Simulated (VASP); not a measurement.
Consider the following.

```
Li2O
1.0
    0.00000     2.31182     2.31182
    2.31182     0.00000     2.31182
    2.31182     2.31182     0.00000
Li O
2 1
Direct
  0.25000   0.25000   0.25000
  0.75000   0.75000   0.75000
  0.00000   0.00000   0.00000
```

These are PBE GGA, VASP's PBE PAW potentials (set 64) (plane waves; VASP) values and carry that method's errors. Settings: 600 eV cut-off, 10×10×10 Γ-centred mesh, Gaussian smearing of 0.050 eV, potentials Li_sv O.

Stress in GPa, positive for a compressed cell; the cube axes lie along x, y and z, and the ions stay on their sites.

```tsv
strain	σxx	σyy	σzz
none	-0.19	-0.19	-0.19
εzz = -2.0 %	0.27	0.27	4.01
εxx = -2.0 %	4.01	0.27	0.27
εyy = +1.5 %	-0.46	-3.19	-0.46
```

Question: Fit C11 and C12 to these rows, and predict the stress for εyy = +3.0 %.

Answer: Least squares on Δσ_i = −C11 ε_i − C12 (ε_j + ε_k) over all components shown gives C11 = 208 GPa and C12 = 22 GPa, and so σxx, σyy, σzz = -0.85, -6.42, -0.85 GPa. The run gave -0.66, -6.07, -0.66 GPa; the difference holds the non-linear terms and numerical noise.

Left out are shears, moved atoms, failed runs and, from the fit, strains over 2.5 %.

The compound is Li2O in the antifluorite structure.
